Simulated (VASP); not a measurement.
Runs of VASP 6.6.1 on LuN. The cell holds a slab with vacuum, 2 atoms: a = 3.201 Å, b = 3.201 Å, c = 28.000 Å, α = 90.00°, β = 90.00°, γ = 90.00°. The cell was built by a generator and needn't be a form met in nature.

| task | cell | gap on the mesh (eV) | work function (eV) |
| --- | --- | --- | --- |
| single point | strain along x +0.050, atoms relaxed | none | (a) |
| single point | P4/mmm, 143.44 Å³/atom | none | - |
| single point | P4/mmm, 143.3 Å³/atom | none | - |
| single point | strain along x -0.020, atoms relaxed | none | 2.82 |
| relaxation of the atoms | atoms relaxed from: strain along x +0.050, atoms relaxed | none | - |

Alike in all rows: level PBE+D3(BJ); potentials or basis VASP PAW PBE potentials, release 64 (Lu, N); no spin polarisation; k mesh 14 × 14 × 1; cutoff (eV) 520; smearing gaussian 0.1 eV.

Problem. Estimate the missing entries.

Solution. (a) 2.88.

Caveats: the relaxation stopped at its first step, so nothing moved (some runs).

A k mesh can miss the band edges, and the runs leave out spin-orbit coupling on Lu.

A gap of «none» marks a metal or a gap under the smearing width.

Wall-clock times with 2 atoms in the input: PBE+D3(BJ) single point (4 runs), 5.4 to 22 min each; PBE+D3(BJ) relaxation, 9.9 min. They ran on one MPI rank of various Intel Xeon processors. Launch command: `mpirun -np 1 vasp_std > vasp.out`. This isn't a like-for-like benchmark. The hosts were shared, so the times are rough.
